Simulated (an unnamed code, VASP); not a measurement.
# BAs (honeycomb BAs, 1 layer): VASP beside the unnamed code

Wanted: the spread between two codes on one cell, functional and k mesh. Of the first pair: The structure shown is the end of the unnamed-code relaxation below.

Program: the unnamed code. Level of theory: plane waves, with VASP 6.6.1 beside it; PBE and PBE with D3(BJ). Results are calculated unless marked as measured.

**1. Set-up**

The cell holds 2 atoms: 1 As and 1 B. Cell: a = 3.384 Å, b = 3.384 Å, c = 17.000 Å, α = 90.0°, β = 90.0°, γ = 120.0°. Vacuum lies along c.

Coordinates:

```cif
data_structure
_symmetry_space_group_name_H-M 'P 1'
_symmetry_Int_Tables_number 1
_cell_length_a 3.3842
_cell_length_b 3.3842
_cell_length_c 17.0000
_cell_angle_alpha 90.000
_cell_angle_beta 90.000
_cell_angle_gamma 120.000
_cell_volume 168.61
loop_
_atom_site_label
_atom_site_type_symbol
_atom_site_fract_x
_atom_site_fract_y
_atom_site_fract_z
_atom_site_occupancy
As1 As 0.66667 0.33333 0.50000 1
B2 B 0.33333 0.66667 0.50000 1
```

**2. The unnamed code: relaxation, PBE**

The unnamed code runs on its default PAW (the set named soft_2) files.

This run makes the geometry at which the two programs are then compared.

File input.yaml:

```yaml
crystal:
  lattice:
    - [3.39, 0.0, 0.0]
    - [-1.695, 2.9358261188, 0.0]
    - [0.0, 0.0, 17.0]
  atoms:
    - { symbol: As, position: [0.6666666667, 0.3333333333, 0.5] }
    - { symbol: B, position: [0.3333333333, 0.6666666667, 0.5] }
kpoints:
  mp_grid: { grid: [12, 12, 1] }
hamiltonian:
  xc: pbe
scf:
  occupations: { method: fermi_dirac, width: 0.05 }
  convergence: { dr2_threshold: 1.0e-08 }
efield:
  axis: 3
  dipole_correction: true
  ramp_position: 0.97
  ramp_width: 0.04
relax:
  f_tol: 0.01
  cell: { fix: [c, alpha, beta] }
output:
  write_potential: true
  write_density: true
  volumetric_format: npy
```

Command:

```
$ dft run input.yaml --threads 4 --pin off --max-ram 8192MiB --backend cpu --events-out ev --progress --plain --runs-dir out
```

Numbers of over 12 decimals in the logs are rounded to 6 here.

What it wrote:

```text
Warning: relax.cell: scf.convergence.dr2_threshold = 1e-8 eV is looser than the 2e-10 eV advised for a relaxation that steers and ends on the stress (1e-10 eV for each atom of the cell: 2). What an SCF threshold leaves in a stress goes as its square root, and in the free energy as the threshold itself, and one threshold admits the most on a small cell: [figures from the program's tests cut] Set scf.convergence.dr2_threshold to 2e-10 eV or tighter. The threshold is an SCF's pass mark: one that does not reach it within its budget of iterations ends unconverged, or closes short of it on a stop that the run arms, and scf.convergence.dr2_threshold's page says what that costs each kind of run
Engine: dft, aarch64-unknown-linux-gnu
Pseudopotentials: kind: paw
Pseudopotential: As, paw, valence charge 15, recommended cutoff 420 eV (normal), As.paw
Pseudopotential: B, paw, valence charge 3, recommended cutoff 420 eV (normal), B.paw
Functional definition: PBE
  parameter kappa = 0.804
  parameter beta = 0.066725
  exchange = pbe_x(kappa = kappa, mu = beta*pi^2/3)
  correlation = pbe_c(beta = beta)
Crystal: 2 atoms, lattice volume = 169.192 Å³
Basis set: ecut = 420 eV, 3333 PW (Γ), exchange–correlation on 48×48×240 points (8 copies of the dense FFT grid, shifted against one another)
Bands: 13, of which v1, the nominal top of the filled ones, is band 9 counted from 1 (8 counted from 0)
Symmetry: 6 space group operations
k-points: 19 of 144 (time reversal used)
Non-local potential: As, projectors of the file, l = 0: 2, l = 1: 2, l = 2: 3, l = 3: 1
Non-local potential: B, projectors of the file, l = 0: 2, l = 1: 2, l = 2: 1
PAW form: soft (Blöchl's): semilocal exchange-correlation on the pseudo side does not see the compensation charge
PAW one-centre angular grid: As, 590 points (default); XC on 64 Gauss nodes
PAW one-centre angular grid: B, 110 points (default); XC on 64 Gauss nodes
Initial density: superposition of atomic densities (neutral atoms: chi_scale 0, normalization atom), corrected by the library's trained network
Initial wavefunctions: pseudopotential atomic-orbital guess
Functional: x = pbe(κ = 0.804, μ = 0.219515), c = pbe(β = 0.066725)
SCF iter   1: F=—  HF=-5011.340259 eV  |F-HF|=—  |Δ(HF+E_count)|=         —  Δρ=1.28e-3  dr2=2.76e-3  ethr=1.77e-3  p=-0.000 e·Å  D=-2.04e-4 V/Å  ΔV_dip=0.00 eV  dr2_dipole=4.97e-8  V_vac-E_F(+/−)=4.54/4.53 eV  ⟨swp⟩=6.2  Hψ=1554  notcnv=0
efield: sawtooth ramp at fractional position 0.9700 (set: `efield.ramp_position`, or a place that a band, a saddle search or an elastic batch's reference lends), width 0.0400; the density the first Hamiltonian is built on has a dipole p = -0.000 e·Å; the dipole correction subtracts the counter field D = -2.04e-4 V/Å, which shifts the + side's vacuum level by +0.00 eV against the − side's; the planar-averaged density in the ramp window peaks in size at 2.8e-5 e/Å³
preconditioner: auto → none  [insulator: Δε(μ)=0.729 eV  Ē_g=10.914 eV  σ=0.050 eV  W_gap=1.00  n_scr=10 (ndim 8)  ℏωp=8.1 eV  f_vac=0.747  D(μ)=0.00/eV (n_scr^D=0)  ε∞_Penn≈1.5]
SCF iter   2: F=—  HF=-5011.342333 eV  |F-HF|=—  |Δ(HF+E_count)|=   2.07e-3  Δρ=4.81e-4  dr2=3.44e-4  ethr=1.53e-5  p=-0.000 e·Å  D=-4.08e-5 V/Å  ΔV_dip=0.00 eV  dr2_dipole=2.24e-9  V_vac-E_F(+/−)=4.53/4.53 eV  ⟨swp⟩=2.0  Hψ=529  notcnv=0
SCF iter   3: F=—  HF=-5011.342903 eV  |F-HF|=—  |Δ(HF+E_count)|=   5.70e-4  Δρ=2.46e-4  dr2=8.29e-5  ethr=1.91e-6  p=-0.000 e·Å  D=-7.49e-5 V/Å  ΔV_dip=0.00 eV  dr2_dipole=1.49e-8  V_vac-E_F(+/−)=4.54/4.53 eV  ⟨swp⟩=2.0  Hψ=381  notcnv=0
SCF iter   4: F=—  HF=-5011.343063 eV  |F-HF|=—  |Δ(HF+E_count)|=   1.61e-4  Δρ=2.34e-5  dr2=9.23e-7  ethr=4.61e-7  p=0.000 e·Å  D=7.17e-5 V/Å  ΔV_dip=-0.00 eV  dr2_dipole=3.61e-8  V_vac-E_F(+/−)=4.54/4.54 eV  ⟨swp⟩=2.0  Hψ=391  notcnv=0
SCF iter   5: F=—  HF=-5011.343055 eV  |F-HF|=—  |Δ(HF+E_count)|=   8.65e-6  Δρ=1.10e-5  dr2=2.23e-7  ethr=5.13e-9  p=-0.000 e·Å  D=-5.81e-5 V/Å  ΔV_dip=0.00 eV  dr2_dipole=2.48e-8  V_vac-E_F(+/−)=4.54/4.54 eV  ⟨swp⟩=2.0  Hψ=419  notcnv=0
SCF iter   6: F=—  HF=-5011.343055 eV  |F-HF|=—  |Δ(HF+E_count)|=   1.73e-7  Δρ=5.92e-6  dr2=3.23e-7  ethr=1.24e-9  p=0.000 e·Å  D=9.22e-5 V/Å  ΔV_dip=-0.00 eV  dr2_dipole=6.11e-8  V_vac-E_F(+/−)=4.53/4.54 eV  ⟨swp⟩=3.1  Hψ=491  notcnv=0
SCF iter   7: F=-5011.343055 eV  HF=-5011.343055 eV  |F-HF|=1.11e-8  |Δ(HF+E_count)|=   7.93e-8  Δρ=8.66e-7  dr2=1.24e-9  ethr=5.56e-11  p=-0.000 e·Å  D=-1.56e-6 V/Å  ΔV_dip=0.00 eV  dr2_dipole=1.09e-11  V_vac-E_F(+/−)=4.54/4.54 eV  ⟨swp⟩=7.6  Hψ=1470  notcnv=0
SCF 1 converged in 7 iterations: F = -5011.343055 eV  dr2 = 1.24e-9
[...]
preconditioner: auto → none  [insulator: Δε(μ)=0.754 eV  Ē_g=10.978 eV  σ=0.050 eV  W_gap=1.00  n_scr=10 (ndim 8)  ℏωp=8.1 eV  f_vac=0.743  D(μ)=0.00/eV (n_scr^D=0)  ε∞_Penn≈1.5]
SCF iter   2: F=—  HF=-5011.343415 eV  |F-HF|=—  |Δ(HF+E_count)|=   1.02e-5  Δρ=4.83e-5  dr2=5.11e-6  ethr=2.64e-7  p=0.000 e·Å  D=1.42e-6 V/Å  ΔV_dip=-0.00 eV  dr2_dipole=1.82e-11  V_vac-E_F(+/−)=4.53/4.53 eV  ⟨swp⟩=2.0  Hψ=318  notcnv=0
[...]
SCF 3 converged in 5 iterations: F = -5011.343405 eV  dr2 = 1.11e-9
relax step   3: F+E_penalty+E_count = -5011.34340523 eV  Δ(F+E_penalty+E_count) = -7.525e-5 eV  max|allowed force component| = 1.435e-6 eV/Å  Δτ_max = 0.0000 Å  P = +0.000 GPa  Ω = 168.611 Å³  energy of the carried Pulay correction = +5.958e-5 eV  fix = [c, alpha, beta]  reactions: c +0.000 GPa  (5 SCF iters, accepted)
Initial wavefunctions: pseudopotential atomic-orbital guess (no wavefunctions were taken with the density)
iter 1 solved again at ethr=8.04e-8 eV; its pass at ethr=3.10e-3 eV (dr2=1.45e-5 eV) is discarded
SCF iter   1: F=—  HF=-5011.343348 eV  |F-HF|=—  |Δ(HF+E_count)|=         —  Δρ=3.03e-6  dr2=3.00e-9  ethr=8.04e-8  p=-0.000 e·Å  D=-2.38e-6 V/Å  ΔV_dip=0.00 eV  dr2_dipole=3.44e-11  V_vac-E_F(+/−)=4.53/4.53 eV  ⟨swp⟩=4.1  Hψ=2340  notcnv=0
efield: sawtooth ramp at fractional position 0.9700 (set: `efield.ramp_position`, or a place that a band, a saddle search or an elastic batch's reference lends), width 0.0400; the density the first Hamiltonian is built on has a dipole p = -0.000 e·Å; the dipole correction subtracts the counter field D = -2.38e-6 V/Å, which shifts the + side's vacuum level by +0.00 eV against the − side's; the planar-averaged density in the ramp window peaks in size at 3.8e-7 e/Å³
eigensolver tolerance schedule: the retry pair's looser diagonalisation over-reported the residual by 4822.40 of it (diagonalisation noise at 0.14 of the residual, at the tolerance the schedule requests for it); recorded, not acted on — ethr = c·dr2/N_el stays at c = 1.0e-1
preconditioner: auto → none  [insulator: Δε(μ)=0.758 eV  Ē_g=10.974 eV  σ=0.050 eV  W_gap=1.00  n_scr=10 (ndim 8)  ℏωp=8.1 eV  f_vac=0.743  D(μ)=0.00/eV (n_scr^D=0)  ε∞_Penn≈1.5]
SCF iter   2: F=—  HF=-5011.343344 eV  |F-HF|=—  |Δ(HF+E_count)|=   4.51e-6  Δρ=1.55e-6  dr2=9.16e-10  ethr=1.67e-11  p=0.000 e·Å  D=1.91e-6 V/Å  ΔV_dip=-0.00 eV  dr2_dipole=3.08e-11  V_vac-E_F(+/−)=4.53/4.53 eV  ⟨swp⟩=11.7  Hψ=1771  notcnv=0
SCF iter   3: F=-5011.343344 eV  HF=-5011.343344 eV  |F-HF|=6.90e-10  |Δ(HF+E_count)|=   3.13e-9  Δρ=5.02e-7  dr2=9.16e-10  ethr=5.09e-12  p=-0.000 e·Å  D=-4.98e-6 V/Å  ΔV_dip=0.00 eV  dr2_dipole=1.66e-10  V_vac-E_F(+/−)=4.53/4.53 eV  ⟨swp⟩=5.8  Hψ=1262  notcnv=0
SCF 4 converged in 3 iterations: F = -5011.343344 eV  dr2 = 9.16e-10
relax step   4: F+E_penalty+E_count = -5011.34334392 eV  Δ(F+E_penalty+E_count) = +6.131e-5 eV  max|allowed force component| = 5.062e-6 eV/Å  Δτ_max = 0.0000 Å  P = -0.000 GPa  Ω = 168.611 Å³  fix = [c, alpha, beta]  reactions: c -0.000 GPa  stress off target by 4.42e-5 GPa on what of the cell is left free  SCF on the basis re-selected at this cell (its energy is not comparable with the rows above)  (3 SCF iters)
basis re-selected at this cell: Δ(F+E_penalty+E_count) = +6.131e-5 eV, ΔP = -0.000 GPa vs the last step (what re-selecting the basis moved, of the pressure what is left beyond the Pulay correction that the steps carried, after the strain that the cell walked since its last selection, with what the two solves' SCF thresholds leave and, on support functions, any second-order correction that the steps lacked; it is no m [...]
WARN: The output density's exchange-correlation potential varies sharply where the density is thin. Do not read a vacuum level from v_tot or v_xc, or from such a field of the output density. On a cell that repeats whose density bears no net charge and no dipole along the vacuum's axis use v_es (v_loc + v_h of the components); under efield.dipole_correction with no amplitude use v_es + v_field, which holds any externa [...]
SCF converged after 3 iterations
Free energy (F): -5011.343344 eV
Harris-Foulkes:  -5011.343344 eV  (|F-HF|=6.90e-10)
Internal energy: -5011.343332 eV  (E = F + TS)
E sigma→0 (E₀):  -5011.343338 eV
Entropy (-TS):   -0.000012 eV (-0.006 meV/atom)
Fermi energy:    -1.991377 eV
Dipole field:    D = 0.000014 V/Å  (p = 0.000013 e·Å, saw-weighted, corrected)
Work function:   Φ+ = 4.5292 eV   Φ− = 4.5294 eV
Levels:          The Fermi level and band energies are counted from a zero that moves with the ramp; work functions are not
--- Per-component energies (eV) ---
  E_band       = -446.112043
  E_kinetic    = 149.268640
  E_local      = -8494.917932  (includes V_loc(G=0)·N_el)
  E_nonlocal   = -657.571148
  E_hartree    = 4222.580357
  E_xc         = -109.689200
  E_vxc        = -115.216517  (∫ρ·V_xc dr)
  E_paw        = -1915.168464  (= ΣΔE_a)
  E_vpaw       = 227.164199  (= ΣTr[D̂ρ^β])
  E_aug_tail   = 0.000004  (compensation charges beyond the density's cutoff)
  E_efield     = 0.000000  (sawtooth field / dipole correction)
  E_vefield    = -0.000043  (∫n·V_field dr)
  E_ewald      = 1794.154411
  E_smearing   = -0.000012  (= −TS)
  E_closure    = 0.000000  (closes the sum)
  Σ components = -5011.343344   (vs F -5011.343344, Δ=0.00e0)
--- Forces (eV/Å), atoms counted from 1 ---
  atom   1  As     0.00000000    -0.00000000    -0.00000751
  atom   2  B      0.00000000     0.00000000    -0.00001763
  max |Σ_I F_I| component: 2.51e-5 eV/Å
--- Stress (GPa, compression-positive) ---
       -0.000044      -0.000000      -0.000000
       -0.000000      -0.000044       0.000000
       -0.000000       0.000000      -0.000142
  P = ⅓ Tr σ = -0.0001 GPa (-0.001 kbar)
--- Band table (eV; the first three rows and the last of 19) ---
  k-point 0: bands = [... 5 lower, -16.1907, -6.2871, -3.9043, -3.9043, 1.2344, 1.4246, 2.3318, 2.4492]
  k-point 1: bands = [... 5 lower, -16.0947, -6.1784, -4.5389, -4.1137, 1.3662, 1.5754, 2.4483, 2.7068]
  k-point 2: bands = [... 5 lower, -15.8104, -5.9161, -5.8554, -4.5994, 1.2761, 1.7559, 2.7856, 3.2804]
  k-point 18: bands = [... 5 lower, -13.3051, -10.2592, -8.3511, -2.3706, -1.6121, 4.0499, 4.2363, 6.1087]
--- Relaxed structure (3 steps of the walk, 3 accepted, 1 SCFs on fresh bases) ---
  F+E_penalty+E_count = -5011.34334392 eV   max|allowed force component| = 5.062e-6 eV/Å   (the final SCF, on the basis selected at the relaxed cell)
  cell:  # Å, volume = 168.6114 Å³
    - [3.384182, -4.3061307733094326e-19, 0]
    - [-1.692091, 2.930788, 0]
    - [0, 0, 17.0]
  atoms:
    - { symbol: As, position: [0.666667, 0.333333, 0.500000] }
    - { symbol: B, position: [0.333333, 0.666667, 0.500000] }
```

Run time: 3.6 s. Hardware: 4 threads of Arm Neoverse V1, shared host; peak memory 0.42 GiB.

**3. VASP: single point, PBE, cell relaxed in part**

The same cell, functional, mesh and smearing now go to VASP, with its own data sets.

Lines of VASP's logs that name or quote its potential files are left out.

File INCAR:

```
SYSTEM = BAs
PREC = Accurate
ENCUT = 500
EDIFF = 1E-06
NELM = 120
ISMEAR = -1
SIGMA = 0.05
LREAL = .FALSE.
ALGO = Normal
GGA = PE
NBANDS = 10
LORBIT = 11
LWAVE = .FALSE.
LCHARG = .FALSE.
ISIF = 2
LDIPOL = .TRUE.
IDIPOL = 3
DIPOL = 0.5 0.5 0.5
LVHAR = .TRUE.
LASPH = .TRUE.
GGA_COMPAT = .FALSE.
EFERMI = MIDGAP
NELMDL = -8
KPAR = 2
```

File POSCAR:

```
BAs
1.0
    3.3841820733      0.0000000000      0.0000000000
   -1.6920910366      2.9307876465      0.0000000000
    0.0000000000      0.0000000000     17.0000000000
As B
1 1
Direct
    0.6666666667      0.3333333333      0.5000000403
    0.3333333333      0.6666666667      0.4999999597
```

File KPOINTS:

```
Automatic mesh
0
Gamma
12 12 1
0 0 0
```

Potentials, in the order of the species: As and B (PBE family, release 64).

Command:

```
$ mpirun -np 2 vasp_std
```

What it wrote:

```text
[banner, memory and clock lines left out]
running    2 mpi-ranks, on    1 nodes
 distrk:  each k-point on    1 cores,    2 groups
 distr:  one band on    1 cores,    1 groups

 POSCAR found type information on POSCAR AsB
 POSCAR found :  2 types and       2 ions
 LDA part: xc-table for (Slater+PW92), standard interpolation
 POSCAR, INCAR and KPOINTS ok, starting setup
 FFT: planning ... GRIDC
 FFT: planning ... GRID_SOFT
 FFT: planning ... GRID
 WAVECAR not read
 entering main loop
       N       E                     dE             d eps       ncg     rms          rms(c)
DAV:   1     0.450937192905E+02    0.45094E+02   -0.24991E+03   380   0.510E+02
DAV:   2    -0.764018492922E+01   -0.52734E+02   -0.47507E+02   538   0.941E+01
DAV:   3    -0.112843392721E+02   -0.36442E+01   -0.36391E+01   494   0.338E+01
DAV:   4    -0.113317361106E+02   -0.47397E-01   -0.47368E-01   606   0.435E+00
DAV:   5    -0.113320319377E+02   -0.29583E-03   -0.29582E-03   532   0.264E-01
DAV:   6    -0.113320326962E+02   -0.75844E-06   -0.75804E-06   582   0.152E-02
DAV:   7    -0.113320327020E+02   -0.58450E-08   -0.60442E-08   554   0.108E-03
DAV:   8    -0.113320327021E+02   -0.10681E-09   -0.15208E-10   512   0.502E-05    0.491E+00
DAV:   9    -0.107419277618E+02    0.59010E+00   -0.26838E+00   462   0.596E+00    0.239E+00
DAV:  10    -0.106687920592E+02    0.73136E-01   -0.11602E-01   548   0.192E+00    0.111E+00
DAV:  11    -0.106440669891E+02    0.24725E-01   -0.56355E-02   496   0.113E+00    0.192E-01
DAV:  12    -0.106432685805E+02    0.79841E-03   -0.13261E-03   582   0.191E-01    0.123E-01
DAV:  13    -0.106418661986E+02    0.14024E-02   -0.10364E-03   518   0.172E-01    0.654E-02
DAV:  14    -0.106419376577E+02   -0.71459E-04   -0.62941E-05   414   0.361E-02    0.461E-02
DAV:  15    -0.106424003991E+02   -0.46274E-03   -0.60011E-04   396   0.917E-02    0.353E-02
DAV:  16    -0.106426098322E+02   -0.20943E-03   -0.54990E-05   454   0.329E-02    0.519E-03
DAV:  17    -0.106427018829E+02   -0.92051E-04   -0.92587E-06   506   0.134E-02    0.148E-02
DAV:  18    -0.106428690775E+02   -0.16719E-03   -0.26652E-05   454   0.185E-02    0.103E-02
DAV:  19    -0.106429027461E+02   -0.33669E-04   -0.31521E-06   454   0.719E-03    0.555E-03
DAV:  20    -0.106429354038E+02   -0.32658E-04   -0.28179E-06   438   0.605E-03    0.327E-03
DAV:  21    -0.106429435885E+02   -0.81848E-05   -0.54308E-07   436   0.293E-03    0.276E-03
DAV:  22    -0.106429456525E+02   -0.20640E-05   -0.84417E-08   452   0.122E-03    0.182E-04
DAV:  23    -0.106429461645E+02   -0.51195E-06   -0.11133E-08   430   0.386E-04
   1 F= -.10642946E+02 E0= -.10642940E+02  d E =-.131832E-04
```

Hardware: 2 MPI ranks of Intel Xeon 6975P-C (Granite Rapids), shared host.

Parts of OUTCAR (step 3):

```text
ion  position               nearest neighbor table
   1  0.667  0.333  0.500-   2 1.95   2 1.95   2 1.95
   2  0.333  0.667  0.500-   1 1.95   1 1.95   1 1.95

  LATTYP: Found a hexagonal cell.
 ALAT       =     3.3841820733
 C/A-ratio  =     5.0233703837

 Subroutine GETGRP returns: Found 12 space group operations
 (whereof 12 operations were pure point group operations)

The static configuration has the point symmetry D_3h.

 Found     19 irreducible k-points:

   k-points           NKPTS =     19   k-points in BZ     NKDIM =     19   number of bands    NBANDS=     10

   dimension x,y,z NGX =    28 NGY =   28 NGZ =  126
   dimension x,y,z NGXF=    56 NGYF=   56 NGZF=  252

   ENCUT  =  500.0 eV  36.75 Ry    6.06 a.u.   6.17  6.17 30.99*2*pi/ulx,y,z

   NELECT =       8.0000    total number of electrons

 k-points in reciprocal lattice and weights: Automatic mesh
   0.00000000  0.00000000  0.00000000       0.007
   0.08333333  0.00000000  0.00000000       0.042
   0.16666667  0.00000000  0.00000000       0.042
   0.25000000  0.00000000  0.00000000       0.042
   0.33333333 -0.00000000  0.00000000       0.042
   0.41666667 -0.00000000  0.00000000       0.042
   0.50000000  0.00000000  0.00000000       0.021
   0.08333333  0.08333333  0.00000000       0.042
   0.16666667  0.08333333  0.00000000       0.083
[...]
0.33333333  0.25000000  0.00000000       0.083
   0.33333333  0.33333333  0.00000000       0.014

 dipolmoment           0.000000      0.000000     -0.000002 electrons x Angstroem

 average (electrostatic) potential at core
       1 -57.7475       2 -36.2966

 E-fermi :  -2.7986

 k-point     1 :       0.0000    0.0000    0.0000
  band No.  band energies     occupation
      1     -16.9888      2.00000
      2      -7.0968      2.00000
      3      -4.7028      2.00000
      4      -4.7028      2.00000
      5       0.4259      0.00000
      6       0.6327      0.00000
      7       1.5324      0.00000
      8       1.6386      0.00000
      9       1.6386      0.00000
    ...

 k-point     2 :       0.0833    0.0000    0.0000
  band No.  band energies     occupation
      1     -16.8927      2.00000
      2      -6.9880      2.00000
      3      -5.3377      2.00000
      4      -4.9128      2.00000
      5       0.5563      0.00000
      6       0.7783      0.00000
      7       1.6488      0.00000
      8       1.9006      0.00000
      9       2.0585      0.00000
    ...

 k-point     3 :       0.1667    0.0000    0.0000
  band No.  band energies     occupation
      1     -16.6077      2.00000
      2      -6.7161      2.00000
      3      -6.6649      2.00000
      4      -5.3996      2.00000
      5       0.4711      0.00000
      6       0.9477      0.00000
      7       1.9851      0.00000
      8       2.4676      0.00000
      9       2.9053      0.00000
    ...

  Total        0.1921739      0.1921739     -0.0048182      0.0000000      0.0000000      0.0000000
  in kB        1.8260723      1.8260723     -0.0457837      0.0000000      0.0000000      0.0000000
  external PRESSURE =       1.2021203 kB  Pullay stress =       0.0000000 kB

  energy-cutoff  :      500.00
  volume of cell :      168.61
      direct lattice vectors                 reciprocal lattice vectors
     3.384182073  0.000000000  0.000000000     0.295492376  0.170602603  0.000000000
    -1.692091037  2.930787646  0.000000000     0.000000000  0.341205205  0.000000000
     0.000000000  0.000000000 17.000000000     0.000000000  0.000000000  0.058823529

 POSITION                                       TOTAL-FORCE (eV/Angst)
 -----------------------------------------------------------------------------------
      1.69209      0.97693      8.50000         0.000000     -0.000000      0.000000
     -0.00000      1.95386      8.50000        -0.000000      0.000000      0.000000
 -----------------------------------------------------------------------------------
    total drift:                               -0.000000      0.000000     -0.000172

  FREE ENERGIE OF THE ION-ELECTRON SYSTEM (eV)
  ---------------------------------------------------
  free  energy   TOTEN  =       -10.6429461645 eV

  energy  without entropy=      -10.6429329813  energy(sigma->0) =      -10.64293957

 vacuum level on the upper side and lower side of the slab         1.728         1.728

 total charge
# of ion       s       p       d       tot
------------------------------------------
    1        1.166   1.709   0.071   2.945
    2        0.682   1.155   0.000   1.837
--------------------------------------------------
tot          1.848   2.864   0.071   4.782

[... 3 further parts left out ...]
```

**4. Side by side**

Known differences besides the potentials themselves: the data sets hold 18 valence electrons in the unnamed code (on its default PAW (the set named soft_2) files) and 8 in VASP; the cutoff is 420 eV in the unnamed code and 500 eV in VASP; the unnamed code's pressure holds a Pulay correction, VASP's none. Total energies have different zeros and are not compared.

Both answers:

```
              quantity  unnamed  VASP  difference
        pressure (GPa)    0.00   0.12       -0.12
gap on the k mesh (eV)   0.758  0.749      +0.009
```

A gap on the mesh is an upper bound, since the band edges may lie between its points. Where the cell holds vacuum, a pressure given here is an average over it and none of the material.

[end of part 1 of 2]

[Lines on the potential files, build, host, timing and source positions are cut from VASP's logs without a mark.]

[Logs are printed without paths, hosts, clocks, repeated set-up lines and the standing remarks that a program may print on its own settings, such as how far it seeks lower states.]

[Hosts, paths, dates, database ids (printed as entryN), source tags and the programs' standing remarks are cut or masked in the printed files.]

[VASP runs that did not converge can be left out without a line of their own.]
